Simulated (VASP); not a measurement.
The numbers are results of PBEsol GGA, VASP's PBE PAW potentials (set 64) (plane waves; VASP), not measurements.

VASP ran on this input.

File POSCAR:
```
Li2Se
1
    0.0000000000     2.6812193443     2.6812193443
    2.6812193443     0.0000000000     2.6812193443
    2.6812193443     2.6812193443    -0.0000000000
Li Se
2 1
Direct
  0.2500000000   0.2500000000   0.2500000000
  0.7500000000   0.7500000000   0.7500000000
  0.0000000000   0.0000000000   0.0000000000
```

INCAR:
```
ALGO  =  Normal
EDIFF  =  1E-6
EDIFFG  =  -0.02
ENCUT  =  620
GGA  =  PS
IBRION  =  2
ISIF  =  3
ISMEAR  =  0
LASPH  =  T
LCHARG  =  F
LMAXMIX  =  4
LREAL  =  F
LWAVE  =  F
NELM  =  100
NSW  =  40
PREC  =  Accurate
PSTRESS  =  200
SIGMA  =  0.05
SYSTEM  =  Li2Se
```

KPOINTS:
```
K-points
0
G
  7 7 7
```

POTCAR, in this order: Li_sv Se (PBE.64 set). Program: vasp_std.

Output of the run:

OSZICAR:
```
       N       E                     dE             d eps       ncg     rms          rms(c)
DAV:   1     0.432861576401E+02    0.43286E+02   -0.65107E+03   400   0.138E+03
DAV:   2    -0.462115991905E+01   -0.47907E+02   -0.45415E+02   470   0.221E+02
DAV:   3    -0.109167749489E+02   -0.62956E+01   -0.62740E+01   726   0.601E+01
DAV:   4    -0.110616659485E+02   -0.14489E+00   -0.14459E+00   526   0.113E+01
DAV:   5    -0.110633509618E+02   -0.16850E-02   -0.16848E-02   588   0.114E+00    0.320E+00
DAV:   6    -0.108909094169E+02    0.17244E+00   -0.24306E-01   448   0.238E+00    0.205E+00
DAV:   7    -0.108639601475E+02    0.26949E-01   -0.15262E-01   570   0.212E+00    0.761E-01
DAV:   8    -0.108662699629E+02   -0.23098E-02   -0.14652E-02   488   0.106E+00    0.185E-01
DAV:   9    -0.108662492558E+02    0.20707E-04   -0.53470E-04   574   0.163E-01    0.748E-02
DAV:  10    -0.108663092523E+02   -0.59996E-04   -0.12190E-04   426   0.119E-01    0.196E-02
DAV:  11    -0.108663104778E+02   -0.12255E-05   -0.11092E-05   598   0.358E-02    0.556E-03
DAV:  12    -0.108663108505E+02   -0.37266E-06   -0.75616E-07   386   0.856E-03
   1 F= -.60540801E+01 E0= -.60540801E+01  d E =-.605408E+01
```

File OUTCAR:
```
------------------------ aborting loop because EDIFF is reached ----------------------------------------
  FORCE on cell =-STRESS in cart. coord.  units (eV):
  Direction    XX          YY          ZZ          XY          YZ          ZX
  --------------------------------------------------------------------------------------
  Total        4.8312339      4.8312339      4.8312339     -0.0000000      0.0000000     -0.0000000
  in kB      200.7897885    200.7897885    200.7897885     -0.0000000      0.0000000     -0.0000000
  external PRESSURE =       0.7897885 kB  Pullay stress =     200.0000000 kB
  volume of cell :       38.55
      direct lattice vectors                 reciprocal lattice vectors
     0.000000000  2.681219344  2.681219344    -0.186482319  0.186482319  0.186482319
     2.681219344  0.000000000  2.681219344     0.186482319 -0.186482319  0.186482319
     2.681219344  2.681219344  0.000000000     0.186482319  0.186482319 -0.186482319
 POSITION                                       TOTAL-FORCE (eV/Angst)
 -----------------------------------------------------------------------------------
      1.34061      1.34061      1.34061         0.000000     -0.000000      0.000000
      4.02183      4.02183      4.02183        -0.000000      0.000000      0.000000
      0.00000      0.00000      0.00000        -0.000000      0.000000     -0.000000
 -----------------------------------------------------------------------------------
    total drift:                               -0.000000     -0.000000      0.000000
  FREE ENERGIE OF THE ION-ELECTRON SYSTEM (eV)
  ---------------------------------------------------
  free  energy   TOTEN  =       -10.8663108505 eV

  energy  without entropy=      -10.8663108505  energy(sigma->0) =      -10.86631085
  enthalpy is  TOTEN    =        -6.0540801317 eV   P V=        4.8122307189

 reached required accuracy - stopping structural energy minimisation
```
(Selected blocks of OUTCAR.)

The compound is Li2Se in the antifluorite structure. It was relaxed first under an external pressure of 20 GPa.
